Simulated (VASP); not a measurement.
# Ga4AsN3 (P3m1) in VASP: single point with PBE

Aim: the single point of Ga4AsN3 with PBE.

Program: VASP 6.6.1. These are calculated values, not measurements. Logs are shortened: lines on timing, memory, paths and dates and some standing lists are left out, and cuts for length are marked.

### 1 The cell of the first run

The structure is trigonal, space group P3m1 (No. 156). The conventional cell has a = 3.393 Å, b = 3.393 Å, c = 11.470 Å, α = 90.00°, β = 90.00°, γ = 120.00°. Within 2.6 Å of N (site symmetry 3m) lie 4 Ga at 2.00 to 2.04 Å. N (site symmetry 3m) has 4 Ga at 1.96 to 2.05 Å within 2.6 Å. Within 2.6 Å of N (site symmetry 3m) lie 4 Ga at 1.98 to 2.04 Å. As (site symmetry 3m) has 4 Ga at 2.34 to 2.52 Å within 3.1 Å. Ga (site symmetry 3m) has 4 N at 2.00 to 2.04 Å within 2.6 Å. Within 2.6 Å of Ga (site symmetry 3m) lie 1 N at 1.96 Å and 3 As at 2.34 Å. Ga (site symmetry 3m) has 4 N at 1.98 to 2.05 Å within 2.6 Å. Ga (site symmetry 3m) has 3 N at 2.04 Å and 1 As at 2.52 Å within 2.7 Å.

### 2 Single point, PBE

Input file INCAR:

```
PREC = Accurate
ENCUT = 520
EDIFF = 1E-6
ISMEAR = -1
SIGMA = 0.02
LREAL = False
LASPH = True
NELM = 100
ALGO = Normal
ISIF = 2
LWAVE = False
LCHARG = True
GGA = PE
LELF = True
LVHAR = True
NBANDS = 46
```

Input file KPOINTS:

```
Automatic mesh
0
Gamma
  12 12 2
```

Input file POSCAR:

```
Ga4AsN3
1.0
    3.3926070435      0.0000000000      0.0000000000
   -1.6963035217      2.9380838848      0.0000000000
    0.0000000000      0.0000000000     11.4696766045
N As Ga
3 1 4
Direct
    0.6666666667      0.3333333333     -0.0250934236
    0.6666666667      0.3333333333      0.5256129205
    0.3333333333      0.6666666667      0.7499761969
    0.3333333333      0.6666666667      0.2432496407
    0.6666666667      0.3333333333      0.8008236752
    0.6666666667      0.3333333333      0.3548190605
    0.3333333333      0.6666666667      0.5771773099
    0.3333333333      0.6666666667      0.0234346199
```

Potentials or basis: VASP PAW PBE potentials, release 64 (N, As, Ga_d).

Launch:

```bash
> cat potpaw_PBE.64/N/POTCAR potpaw_PBE.64/As/POTCAR potpaw_PBE.64/Ga_d/POTCAR > POTCAR
> mpirun -np 1 vasp_std > vasp.out
```

OUTCAR:

```text
PREC = Accurate
   ENCUT = 520
   EDIFF = 1E-6
   ISMEAR = -1
   LREAL = False
   LASPH = True
   NELM = 100
   ISIF = 2
   GGA = PE

 ion  position               nearest neighbor table
   1  0.667  0.333  0.975-   5 2.00   8 2.04   8 2.04   8 2.04
   2  0.667  0.333  0.526-   6 1.96   7 2.05   7 2.05   7 2.05
   3  0.333  0.667  0.750-   7 1.98   5 2.04   5 2.04   5 2.04
   4  0.333  0.667  0.243-   6 2.34   6 2.34   6 2.34   8 2.52
   5  0.667  0.333  0.801-   1 2.00   3 2.04   3 2.04   3 2.04
   6  0.667  0.333  0.355-   2 1.96   4 2.34   4 2.34   4 2.34
   7  0.333  0.667  0.577-   3 1.98   2 2.05   2 2.05   2 2.05
   8  0.333  0.667  0.023-   1 2.04   1 2.04   1 2.04   4 2.52

  LATTYP: Found a hexagonal cell.
 ALAT       =     3.3926070435
 C/A-ratio  =     3.3807854719

  Lattice vectors:

 A1 = (   3.3926070435,   0.0000000000,   0.0000000000)
 A2 = (  -1.6963035217,   2.9380838848,   0.0000000000)
 A3 = (   0.0000000000,   0.0000000000,  11.4696766045)

Analysis of symmetry for initial positions (statically):
=====================================================================
 Subroutine PRICEL returns:
 Original cell was already a primitive cell.

 Routine SETGRP: Setting up the symmetry group for a
 hexagonal supercell.

 Subroutine GETGRP returns: Found  6 space group operations
 (whereof  6 operations were pure point group operations)
 out of a pool of 24 trial point group operations.

The static configuration has the point symmetry C_3v.

Analysis of symmetry for dynamics (positions and initial velocities):
=====================================================================
 Subroutine PRICEL returns:
 Original cell was already a primitive cell.

 Routine SETGRP: Setting up the symmetry group for a
 hexagonal supercell.

 Subroutine GETGRP returns: Found  6 space group operations
 (whereof  6 operations were pure point group operations)
 out of a pool of 24 trial point group operations.

The dynamic configuration has the point symmetry C_3v.

 Subroutine INISYM returns: Found  6 space group operations
 (whereof  6 operations are pure point group operations),
 and found     1 'primitive' translations

----------------------------------------------------------------------------------------

                                     Primitive cell

  volume of cell :     114.3270

  direct lattice vectors                    reciprocal lattice vectors
     3.392607043  0.000000000  0.000000000     0.294758570  0.170178940  0.000000000
    -1.696303522  2.938083885  0.000000000     0.000000000  0.340357879  0.000000000
     0.000000000  0.000000000 11.469676605     0.000000000  0.000000000  0.087186416

  length of vectors
     3.392607043  3.392607044 11.469676605     0.340357879  0.340357879  0.087186416

  position of ions in fractional coordinates (direct lattice)
     0.666666667  0.333333333  0.974906576
     0.666666667  0.333333333  0.525612921
     0.333333333  0.666666667  0.749976197
     0.333333333  0.666666667  0.243249641
     0.666666667  0.333333333  0.800823675
     0.666666667  0.333333333  0.354819060
     0.333333333  0.666666667  0.577177310
     0.333333333  0.666666667  0.023434620

  ion indices of the primitive-cell ions
   primitive index   ion index
                 1           1
                 2           2
                 3           3
                 4           4
                 5           5
                 6           6
                 7           7
                 8           8

----------------------------------------------------------------------------------------

 KPOINTS: Automatic mesh

Automatic generation of k-mesh.
 Grid dimensions read from file:
 generate k-points for:   12   12    2

 Generating k-lattice:

  Cartesian coordinates                     Fractional coordinates (reciprocal lattice)
     0.024563214  0.014181578  0.000000000     0.083333333  0.000000000  0.000000000
     0.000000000  0.028363157  0.000000000     0.000000000  0.083333333  0.000000000
     0.000000000  0.000000000  0.043593208     0.000000000  0.000000000  0.500000000

  Length of vectors
     0.028363157  0.028363157  0.043593208

  Shift w.r.t. Gamma in fractional coordinates (k-lattice)
     0.000000000  0.000000000  0.000000000

 Subroutine IBZKPT returns following result:
 ===========================================

 Found     38 irreducible k-points:

 Following reciprocal coordinates:
            Coordinates               Weight
  0.000000  0.000000  0.000000      1.000000
  0.083333 -0.000000  0.000000      6.000000
  0.166667 -0.000000  0.000000      6.000000
  0.250000 -0.000000  0.000000      6.000000
  0.333333 -0.000000  0.000000      6.000000
  0.416667 -0.000000  0.000000      6.000000
[... 16 lines left out ...]
  0.250000 -0.000000  0.500000      6.000000
  0.333333 -0.000000  0.500000      6.000000
 [... further k-points ...]
   k-points           NKPTS =     38   k-points in BZ     NKDIM =     38   number of bands    NBANDS=     46
   number of dos      NEDOS =    301   number of ions     NIONS =      8
   total plane-waves  NPLWV =  70560
   dimension x,y,z NGX =    28 NGY =   28 NGZ =   90
   dimension x,y,z NGXF=    56 NGYF=   56 NGZF=  180
   ions per type =               3   1   4
   NGX,Y,Z   is equivalent  to a cutoff of  13.72, 13.72, 13.04 a.u.
   NGXF,Y,Z  is equivalent  to a cutoff of  27.44, 27.44, 26.09 a.u.
 SYSTEM =  unknown system
   PREC   = accura    normal or accurate (medium, high low for compatibility)
   ISTART =      0    job   : 0-new  1-cont  2-samecut
   ICHARG =      2    charge: 1-file 2-atom 10-const
   ISPIN  =      1    spin polarized calculation?
   LNONCOLLINEAR =      F non collinear calculations
   LSORBIT =      F    spin-orbit coupling
   LASPH  =      T    aspherical Exc in radial PAW
   ENCUT  =  520.0 eV  38.22 Ry    6.18 a.u.   6.31  6.31 21.33*2*pi/ulx,y,z
   NELM   =    100;   NELMIN=  2; NELMDL= -5     # of ELM steps
   EDIFF  = 0.1E-05   stopping-criterion for ELM
   LREAL  =      F    real-space projection
   EDIFFG = 0.1E-04   stopping-criterion for IOM
   NSW    =      0    number of steps for IOM
   IBRION =     -1    ionic relax: 0-MD 1-quasi-New 2-CG
   NFREE  =      0    steps in history (QN), initial steepest desc. (CG)
   ISIF   =      2    stress and relaxation
   ISYM   =      2    0-nonsym 1-usesym 2-fastsym
   POTIM  = 0.5000    time-step for ionic-motion
   TEBEG  =    0.0;   TEEND  =   0.0 temperature during run
   PSTRESS=    0.0 pullay stress
   NELECT =      72.0000    total number of electrons
   NUPDOWN=      -1.0000    fix difference up-down
   EMIN   =  10.00;   EMAX   =-10.00  energy-range for DOS
   EFERMI =   0.00;   METHOD = LEGACY
   ISMEAR =    -1;   SIGMA  =   0.02  broadening in eV -4-tet -1-fermi 0-gaus
   EFERMI_NEDOS =   21; number of points for ismear=-14 and -15
   IALGO  =     38    algorithm
   IMIX   =      4    mixing-type and parameters
     AMIX     =   0.40;   BMIX     =  1.00
     AMIX_MAG =   1.60;   BMIX_MAG =  1.00
  volume/ion in A,a.u.               =      14.29        96.44
  Fermi-wavevector in a.u.,A,eV,Ry     =   1.403253  2.651764 26.791495  1.969119
  Thomas-Fermi vector in A             =   2.525933
   LORBIT       =      0    0 simple, 1 ext, 2 COOP (PROOUT), +10 PAW based schemes
   GGA     = PE    functional components
   LHFCALC =     F    Hartree Fock is set to
   AEXX    =    0.0000 exact exchange contribution
   IVDW    =     0    specifies the selected vdW correction
   LEPSILON=     F    determine dielectric tensor
   LRPA    =     F    only Hartree local field effects (RPA)
 non-spin polarized calculation
  energy-cutoff  :      520.00
  volume of cell :      114.33
 maximum number of plane-waves:      3114
 NGX is ok and might be reduce to    28
   NGX = 13   NGY = 13   NGZ = 43

 number of electron      72.0000024 magnetization

 Free energy of the ion-electron system (eV)
  ---------------------------------------------------
  ext. energy  EPLUGINS =         0.00000000
  ---------------------------------------------------
  free energy    TOTEN  =       -42.69936087 eV

  energy without entropy =      -42.69685510  energy(sigma->0) =      -42.69810798

 E-fermi :   6.7742     XC(G=0): -10.9130

 val. band max:        6.7363512599   @ k =   0.0833  -0.0000   0.5000
 cond. band min:       6.7750259045   @ k =   0.0833   0.0833   0.5000
 fundamental gap:      0.0386746447
 Fermi energy:         6.7742172516

 k-point     1 :       0.0000    0.0000    0.0000
  band No.  band energies     occupation
      1     -10.9303      2.00000
      2     -10.6893      2.00000
      3     -10.5336      2.00000
      4      -9.4587      2.00000
      5      -9.4587      2.00000
      6      -9.4342      2.00000
[... 38 lines left out ...]
     45      12.9941      0.00000
     46      12.9953      0.00000

 k-point     2 :       0.0833   -0.0000    0.0000
  band No.  band energies     occupation
      1     -10.8896      2.00000
      2     -10.6662      2.00000
      3     -10.5219      2.00000
      4      -9.4763      2.00000
      5      -9.4527      2.00000
      6      -9.4060      2.00000
[... 38 lines left out ...]
     45      12.7535      0.00000
     46      13.0614      0.00000

 k-point     3 :       0.1667   -0.0000    0.0000
  band No.  band energies     occupation
      1     -10.7857      2.00000
      2     -10.6096      2.00000
      3     -10.4931      2.00000
      4      -9.4864      2.00000
      5      -9.4381      2.00000
      6      -9.3729      2.00000
[... 1018 lines left out ...]
     45      12.5240      0.00000
     46      12.8083      0.00000

 k-point    24 :       0.3333   -0.0000    0.5000
  band No.  band energies     occupation
      1     -10.5725      2.00000
      2     -10.5072      2.00000
      3     -10.4354      2.00000
      4      -9.4775      2.00000
      5      -9.4155      2.00000
      6      -9.3774      2.00000
[... 38 lines left out ...]
     45      12.4649      0.00000
     46      12.6628      0.00000

 [... further k-points ...]

------------------------ aborting loop because EDIFF is reached ----------------------------------------

  FORCE on cell =-STRESS in cart. coord.  units (eV):
  Direction    XX          YY          ZZ          XY          YZ          ZX
  --------------------------------------------------------------------------------------
  -------------------------------------------------------------------------------------
  Total        0.1902194      0.1902194      0.1937116      0.0000000      0.0000000      0.0000000
  in kB        2.6657321      2.6657321      2.7146716      0.0000000      0.0000000      0.0000000
  external PRESSURE =       2.6820453 kB  Pullay stress =       0.0000000 kB

 VOLUME and BASIS-vectors are now :
 -----------------------------------------------------------------------------
  energy-cutoff  :      520.00
  volume of cell :      114.33
      direct lattice vectors                 reciprocal lattice vectors
     3.392607043  0.000000000  0.000000000     0.294758570  0.170178940  0.000000000
    -1.696303522  2.938083885  0.000000000     0.000000000  0.340357879  0.000000000
     0.000000000  0.000000000 11.469676605     0.000000000  0.000000000  0.087186416

 POSITION                                       TOTAL-FORCE (eV/Angst)
 -----------------------------------------------------------------------------------
      1.69630      0.97936     11.18186        -0.000000     -0.000000      0.001891
      1.69630      0.97936      6.02861        -0.000000      0.000000     -0.004528
     -0.00000      1.95872      8.60198        -0.000000      0.000000     -0.004727
     -0.00000      1.95872      2.78999        -0.000000      0.000000     -0.020324
      1.69630      0.97936      9.18519         0.000000     -0.000000      0.003988
      1.69630      0.97936      4.06966        -0.000000      0.000000      0.020890
     -0.00000      1.95872      6.62004        -0.000000      0.000000      0.003668
     -0.00000      1.95872      0.26879         0.000000      0.000000     -0.000856
 -----------------------------------------------------------------------------------
    total drift:                                0.000000     -0.000001     -0.000545

  FREE ENERGIE OF THE ION-ELECTRON SYSTEM (eV)
  ---------------------------------------------------
  free  energy   TOTEN  =       -42.6993608720 eV

  energy  without entropy=      -42.6968550964  energy(sigma->0) =      -42.69810798
```

Run time: 4.2 min. Hardware: 1 thread of AMD EPYC 7R43 (Zen 3), shared host; peak memory 0.31 GiB.

What came out:

```yaml
Free_energy: -42.6994 eV
Pressure: 0.3 GPa
Largest_force: 0.021 eV/Å
Band_gap_on_the_k_mesh: zero (bands 36 and 37 overlap by 0.28 eV)
```

Forces on the atoms (eV/Å):
```
N    0.000  0.000  0.002
N    0.000  0.000 -0.005
N    0.000  0.000 -0.005
As   0.000  0.000 -0.020
Ga   0.000  0.000  0.004
Ga   0.000  0.000  0.021
Ga   0.000  0.000  0.004
Ga   0.000  0.000 -0.001
```

Levels at points of the mesh, in eV from the Fermi level:
```tsv
k point	band 34	band 35	band 36	band 37	band 38	band 39
(0.00, 0.00, 0.00)	-2.74	-1.85	0.24	0.28	0.80	0.80
(0.50, 0.00, 0.00)	-3.95	-3.79	-1.42	0.31	0.97	1.53
(0.00, 0.00, 0.50)	-3.01	-0.53	-0.51	0.26	0.80	0.80
(0.50, 0.00, 0.50)	-3.92	-3.66	-1.43	0.23	0.72	1.56
```

Caveat: semilocal functionals underestimate gaps, and a narrow one can read as zero.

The gap in the log of VASP goes by the Fermi energy; the results here count the filled bands.